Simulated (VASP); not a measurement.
Calculation: HSE06 screened hybrid, VASP's PBE PAW potentials (set 64) (plane waves; VASP).

A VASP calculation is set up with these files.

### POSCAR
```
Ga36N35Si
1
    4.8683178927    -8.4321738171     0.0000000000
    4.8683178927     8.4321738171     0.0000000000
    0.0000000000     0.0000000000    10.5562839806
Ga N Si
36 35 1
Direct
  0.2235506477   0.1116991443   0.2454243865
  0.1094711683   0.2214973419   0.0019679646
  0.2161325737   0.1093753026   0.7537019686
  0.1083520020   0.2216666846   0.5009534989
  0.2235413072   0.4454667194   0.2464248463
  0.1118588145   0.5565861891   0.0019592854
  0.2162940648   0.4418301974   0.7542786083
  0.1128073885   0.5579394526   0.5008216061
  0.2225929011   0.7779608624   0.2489655053
  0.1116857850   0.8885761082   0.0016756966
  0.2228887191   0.7788031999   0.7516501315
  0.1111574532   0.8871285396   0.5004047707
  0.5550061036   0.1117465760   0.2453508045
  0.4421386143   0.2175341813   0.9905598417
  0.5601342759   0.1094222996   0.7536070552
  0.4260022509   0.1851914025   0.5187021597
  0.5559973634   0.4445981925   0.2092796087
  0.4417995960   0.5581254919   0.9906567262
  0.5568228056   0.4463664159   0.7503785286
  0.4240937665   0.5676449284   0.5177836171
  0.5546496109   0.7758556269   0.2456581294
  0.4439996021   0.8886614563   0.0014682434
  0.5589872415   0.7840793239   0.7534632737
  0.4430712606   0.8871754232   0.5004423961
  0.8886941222   0.1105847339   0.2505520034
  0.7789152565   0.2215608363   0.0019887645
  0.8891222615   0.1112721108   0.7512339452
  0.7804215434   0.2217618628   0.5010238732
  0.8893178643   0.4455798391   0.2464024384
  0.7834708696   0.5582364413   0.9907008193
  0.8926413844   0.4419264705   0.7543424646
  0.8113533481   0.5678919694   0.5180588005
  0.8882983298   0.7758281915   0.2457435859
  0.7785841149   0.8902949856   0.0017846319
  0.8922994746   0.7843443021   0.7536687944
  0.7780782389   0.8891618947   0.5015646399
  0.2220269479   0.1118003383   0.4364901038
  0.1110960764   0.2222034720   0.1903589333
  0.2182341547   0.1092667724   0.9386552154
  0.1107223028   0.2226437281   0.6876138086
  0.2175475858   0.4431321628   0.4366570579
  0.1117973125   0.5563285363   0.1895458584
  0.2179764278   0.4421975046   0.9391792676
  0.1122460216   0.5573420262   0.6876384906
  0.2230918902   0.7790596107   0.4378138162
  0.1113965856   0.8888255041   0.1897253829
  0.2225811193   0.7781792534   0.9388564191
  0.1121564782   0.8898621761   0.6868622349
  0.5568082624   0.1119716673   0.4365011246
  0.4407144845   0.2147028458   0.1769913151
  0.5578574549   0.1094590005   0.9386030949
  0.4425577023   0.2183893712   0.6979748924
  0.4406213326   0.5590090751   0.1767183679
  0.5559116028   0.4447565577   0.9378194891
  0.4416951745   0.5585652394   0.6992715921
  0.5555742457   0.7769010253   0.4368137741
  0.4445524836   0.8888954166   0.1895893358
  0.5577726867   0.7820358197   0.9386170025
  0.4446637984   0.8898079645   0.6868546653
  0.8879418764   0.1089035686   0.4386325058
  0.7779757778   0.2222636518   0.1903413162
  0.8889093505   0.1109604911   0.9389522907
  0.7788349910   0.2227045345   0.6876795482
  0.8930203292   0.4431926467   0.4367182911
  0.7857896606   0.5591260242   0.1767559834
  0.8913091533   0.4423549878   0.9392358972
  0.7841989162   0.5587962577   0.6994748490
  0.8882488438   0.7768738711   0.4367994325
  0.7776608804   0.8883563174   0.1901888843
  0.8913014812   0.7821373874   0.9388001152
  0.7782892764   0.8895277509   0.6879924257
  0.5590692075   0.4498527443   0.4239798039
```

File KPOINTS:
```
Automatic mesh
0
Gamma
1 1 1
0 0 0
```

### INCAR
```
# general
SYSTEM  =Ga36N35Si
PREC    =Normal
ENCUT   =400
LREAL   =Auto
LASPH   =T
ISYM    =0
NELECT  =285.0

# electronic loop
EDIFF   =1E-5
NELM    =50
NELMIN  =4
ALGO    =Normal
LMAXMIX =4

# smearing
ISMEAR  =0
SIGMA   =0.05

# functional
GGA     =PE
LHFCALC =T
AEXX    =0.25
HFSCREEN=0.2
PRECFOCK=Fast

# spin
ISPIN   =2
MAGMOM  =72*0.0139
NUPDOWN =1

# ions
ISIF    =0

# output
LWAVE   =F
LCHARG  =F
LORBIT  =10
```

POTCAR, in this order: Ga N Si (PBE.64 set). Program: vasp_gam. Read from the step before: WAVECAR.

The resulting files:

### OUTCAR
```
 ion  position               nearest neighbor table
   1  0.224  0.112  0.245-  38 1.97  46 1.97  50 1.97  37 2.02  10 3.19   2 3.19  13 3.23   9 3.25
                             5 3.25  25 3.26  14 3.26  17 3.26  33 3.27  12 3.29   4 3.30  16 3.36
   2  0.109  0.221  0.002-  62 1.98  43 1.98  39 1.98  38 1.99   1 3.19   5 3.20   3 3.21   7 3.21
                            25 3.22  26 3.22  34 3.22  27 3.23   6 3.25  10 3.25  18 3.26  14 3.26
   3  0.216  0.109  0.754-  39 1.95  40 1.97  48 1.98  52 2.00  16 3.06  14 3.14  35 3.16  27 3.19
                             2 3.21  10 3.21   7 3.24   4 3.25  11 3.25  12 3.27  19 3.30  15 3.35
   4  0.108  0.222  0.501-  40 1.97  60 1.97  41 1.99  37 2.00  28 3.19  27 3.22  36 3.23  25 3.23
                            20 3.24   3 3.25   8 3.25   7 3.26  12 3.27   5 3.28  16 3.29   1 3.30
   5  0.224  0.445  0.246-  42 1.97  53 1.97  38 1.97  41 2.01   6 3.19   2 3.20  21 3.22   9 3.24
                             1 3.25  29 3.25  25 3.26  17 3.26  18 3.27   8 3.28   4 3.28  20 3.33
   6  0.112  0.557  0.002-  43 1.97  66 1.97  42 1.98  47 1.98  29 3.19   5 3.19  31 3.20   7 3.20
                             9 3.21  18 3.21  30 3.21  10 3.23  22 3.23  11 3.24   2 3.25  26 3.25
   7  0.216  0.442  0.754-  43 1.95  40 1.98  44 1.98  55 1.99  20 3.06  18 3.14  31 3.15   6 3.20
                            27 3.20   2 3.21   3 3.24  11 3.25   8 3.25   4 3.26  19 3.29  23 3.33
   8  0.113  0.558  0.501-  41 1.97  44 1.97  64 1.97  45 1.98  20 2.99  32 2.99  24 3.21  12 3.21
                            11 3.24   9 3.24   4 3.25   7 3.25  28 3.25  31 3.26   5 3.28  29 3.28
   9  0.223  0.778  0.249-  42 1.97  57 1.97  46 1.97  45 1.99   6 3.21  10 3.21  22 3.21  29 3.24
                            24 3.24  12 3.24   8 3.24   5 3.24  13 3.24  21 3.24  33 3.24   1 3.25
  10  0.112  0.889  0.002-  70 1.97  39 1.98  47 1.98  46 1.99   1 3.19  33 3.19  35 3.21  30 3.21
                             9 3.21  14 3.21   3 3.21  11 3.23   6 3.23  22 3.24  34 3.25   2 3.25
  11  0.223  0.779  0.752-  47 1.98  44 1.99  59 1.99  48 1.99  22 3.23  10 3.23  12 3.24   8 3.24
                            24 3.24   6 3.24  35 3.25  23 3.25  31 3.25   7 3.25  15 3.25   3 3.25
  12  0.111  0.887  0.500-  48 1.97  45 1.97  68 2.00  37 2.01  16 2.99  32 3.02   8 3.21  24 3.23
                            11 3.24   9 3.24  35 3.25  36 3.25   3 3.27   4 3.27  33 3.28   1 3.29
  13  0.555  0.112  0.245-  61 1.97  57 1.97  50 1.97  49 2.02  26 3.19  22 3.19   1 3.23   9 3.24
                            29 3.25  25 3.26  17 3.26  14 3.26  21 3.27  24 3.29  28 3.30  16 3.36
  14  0.442  0.218  0.991-  51 1.97  39 1.97  50 1.97  54 2.00  17 3.00   3 3.14  15 3.15  19 3.19
                            10 3.21  22 3.21   2 3.26  13 3.26   1 3.26  26 3.26  18 3.32  30 3.32
  15  0.560  0.109  0.754-  51 1.95  63 1.97  59 1.98  52 2.00  16 3.06  14 3.15  23 3.16  27 3.19
                            26 3.21  22 3.21  31 3.24  28 3.25  11 3.25  24 3.26  19 3.30   3 3.35
  16  0.426  0.185  0.519-  52 1.91  37 1.95  49 1.95  72 2.45  12 2.99  24 2.99  15 3.06   3 3.06
                             4 3.29  19 3.29  28 3.29   1 3.36  13 3.36
  17  0.556  0.445  0.209-  65 1.97  53 1.97  50 1.97  72 2.27  14 3.00  30 3.00  18 3.00  33 3.25
                            21 3.25  13 3.26   1 3.26  29 3.26   5 3.26
  18  0.442  0.558  0.991-  53 1.96  43 1.96  58 1.97  54 2.00  17 3.00   7 3.14  23 3.15  19 3.18
                             6 3.21  22 3.21  21 3.26  34 3.26   2 3.26   5 3.27  14 3.32  30 3.33
  19  0.557  0.446  0.750-  54 1.98  67 1.99  55 1.99  52 2.00  30 3.18  18 3.18  14 3.19  20 3.26
                            32 3.26  23 3.28  35 3.28  16 3.29  31 3.29   7 3.29  15 3.30   3 3.30
  20  0.424  0.568  0.518-  55 1.93  41 1.95  56 1.98  72 2.35   8 2.99  24 3.03   7 3.06  23 3.10
...
```

**OSZICAR**
```
       N       E                     dE             d eps       ncg     rms          rms(c)
DAV:   1    -0.525023617525E+03   -0.52502E+03   -0.22789E+01   738   0.125E+01    0.987E+00
DAV:   2    -0.525181599218E+03   -0.15798E+00   -0.76821E-01   864   0.156E+00    0.676E+00
DAV:   3    -0.525125646125E+03    0.55953E-01   -0.50171E-02   810   0.529E-01    0.397E+00
DAV:   4    -0.525108309895E+03    0.17336E-01   -0.31024E-02   810   0.351E-01    0.224E+00
DAV:   5    -0.525103394737E+03    0.49152E-02   -0.87425E-03   873   0.171E-01    0.126E+00
DAV:   6    -0.525101743288E+03    0.16514E-02   -0.43614E-03   828   0.100E-01    0.710E-01
DAV:   7    -0.525101524164E+03    0.21912E-03   -0.30318E-03   828   0.666E-02    0.400E-01
DAV:   8    -0.525101702688E+03   -0.17852E-03   -0.21735E-03   828   0.434E-02    0.227E-01
DAV:   9    -0.525101941670E+03   -0.23898E-03   -0.16134E-03   810   0.355E-02    0.131E-01
DAV:  10    -0.525102147587E+03   -0.20592E-03   -0.11804E-03   819   0.328E-02    0.778E-02
DAV:  11    -0.525102301752E+03   -0.15416E-03   -0.83256E-04   819   0.281E-02    0.498E-02
DAV:  12    -0.525102407913E+03   -0.10616E-03   -0.56352E-04   774   0.227E-02    0.349E-02
DAV:  13    -0.525102477217E+03   -0.69304E-04   -0.37451E-04   783   0.195E-02    0.263E-02
DAV:  14    -0.525102521057E+03   -0.43839E-04   -0.24384E-04   747   0.168E-02    0.206E-02
DAV:  15    -0.525102548058E+03   -0.27001E-04   -0.15436E-04   711   0.139E-02    0.165E-02
DAV:  16    -0.525102564217E+03   -0.16159E-04   -0.96029E-05   648   0.114E-02    0.131E-02
DAV:  17    -0.525102573725E+03   -0.95088E-05   -0.59148E-05   630   0.938E-03
   1 F= -.52510257E+03 E0= -.52510257E+03  d E =-.309115E-11  mag=     1.0000
```

### OUTCAR
```
------------------------ aborting loop because EDIFF is reached ----------------------------------------
  volume of cell :      866.68
      direct lattice vectors                 reciprocal lattice vectors
     4.868317893 -8.432173817  0.000000000     0.102704879 -0.059296690  0.000000000
     4.868317893  8.432173817  0.000000000     0.102704879  0.059296690  0.000000000
     0.000000000  0.000000000 10.556283981     0.000000000  0.000000000  0.094730305
  FREE ENERGIE OF THE ION-ELECTRON SYSTEM (eV)
  ---------------------------------------------------
  free  energy   TOTEN  =      -525.1025737254 eV

  energy  without entropy=     -525.1025737254  energy(sigma->0) =     -525.10257373

  exchange ACFDT corr.  =         0.00000000  see jH, gK, PRB 81, 115126

 total charge

# of ion       s       p       d       tot
------------------------------------------
    1        1.003   1.386   0.383   2.772
    2        1.008   1.397   0.387   2.792
    3        1.014   1.413   0.393   2.820
    4        1.002   1.380   0.379   2.761
    5        1.002   1.383   0.382   2.767
    6        1.010   1.404   0.389   2.802
    7        1.014   1.418   0.395   2.828
    8        1.024   1.420   0.394   2.837
    9        1.007   1.402   0.389   2.798
   10        1.009   1.401   0.388   2.799
   11        1.004   1.378   0.378   2.760
   12        1.021   1.386   0.375   2.781
   13        1.003   1.385   0.383   2.771
   14        1.012   1.418   0.399   2.830
   15        1.014   1.412   0.393   2.819
   16        1.091   1.426   0.348   2.865
   17        1.057   1.504   0.368   2.929
   18        1.012   1.420   0.400   2.832
   19        0.995   1.347   0.372   2.714
   20        1.086   1.458   0.349   2.893
   21        1.003   1.383   0.382   2.768
   22        1.009   1.401   0.388   2.798
   23        1.014   1.415   0.394   2.823
   24        1.021   1.386   0.375   2.782
   25        1.005   1.391   0.385   2.780
   26        1.007   1.396   0.386   2.790
   27        1.008   1.388   0.382   2.777
   28        1.002   1.380   0.379   2.761
   29        1.002   1.383   0.382   2.767
   30        1.012   1.420   0.400   2.833
   31        1.014   1.418   0.396   2.828
   32        1.086   1.459   0.350   2.895
   33        1.003   1.384   0.382   2.769
   34        1.007   1.397   0.386   2.791
   35        1.014   1.416   0.395   2.824
   36        1.003   1.382   0.380   2.765
   37        1.241   2.408   0.000   3.649
   38        1.224   2.457   0.000   3.681
   39        1.225   2.466   0.000   3.691
   40        1.224   2.458   0.000   3.682
   41        1.236   2.433   0.000   3.669
   42        1.224   2.462   0.000   3.686
   43        1.225   2.468   0.000   3.693
   44        1.225   2.454   0.000   3.680
   45        1.227   2.454   0.000   3.681
   46        1.224   2.459   0.000   3.683
   47        1.224   2.454   0.000   3.678
   48        1.226   2.453   0.000   3.678
   49        1.241   2.407   0.000   3.648
   50        1.229   2.458   0.000   3.688
   51        1.225   2.466   0.000   3.690
   52        1.233   2.445   0.000   3.678
   53        1.229   2.460   0.000   3.689
   54        1.226   2.448   0.000   3.673
   55        1.231   2.453   0.000   3.683
   56        1.241   2.406   0.000   3.647
   57        1.224   2.459   0.000   3.683
   58        1.225   2.467   0.000   3.691
   59        1.226   2.452   0.000   3.678
   60        1.225   2.459   0.000   3.684
   61        1.224   2.457   0.000   3.681
   62        1.224   2.458   0.000   3.682
   63        1.224   2.458   0.000   3.682
   64        1.236   2.432   0.000   3.668
   65        1.229   2.460   0.000   3.689
   66        1.225   2.468   0.000   3.693
   67        1.231   2.453   0.000   3.684
   68        1.241   2.406   0.000   3.647
   69        1.224   2.458   0.000   3.681
   70        1.225   2.467   0.000   3.692
   71        1.224   2.459   0.000   3.683
   72        0.868   0.904   0.000   1.771
--------------------------------------------------
tot         80.451 137.223  13.786 231.459

 magnetization (x)

# of ion       s       p       d       tot
------------------------------------------
    1       -0.000  -0.000  -0.000  -0.001
    2       -0.000   0.000  -0.000  -0.000
    3        0.000  -0.001  -0.001  -0.002
    4       -0.001  -0.002   0.001  -0.003
    5       -0.001  -0.002   0.000  -0.003
    6       -0.000  -0.000   0.000  -0.000
    7       -0.000   0.001   0.001   0.001
    8       -0.006   0.009   0.012   0.016
    9       -0.000  -0.000   0.000  -0.000
   10       -0.000  -0.000  -0.000  -0.000
   11       -0.000  -0.000  -0.000  -0.000
   12       -0.002   0.003   0.003   0.004
   13       -0.000  -0.000  -0.000  -0.001
...
```
(Selected blocks of OUTCAR.)

The cell is charged, with a uniform compensating background. The supercell is sampled at Γ alone, which is coarse: total energies, pressure and levels can be off, energies of defects by several tenths of an eV.

The cell is a supercell with a defect, built from GaN (wurtzite): Si_N, charge +2. The cell's shape comes from a PBE relaxation.
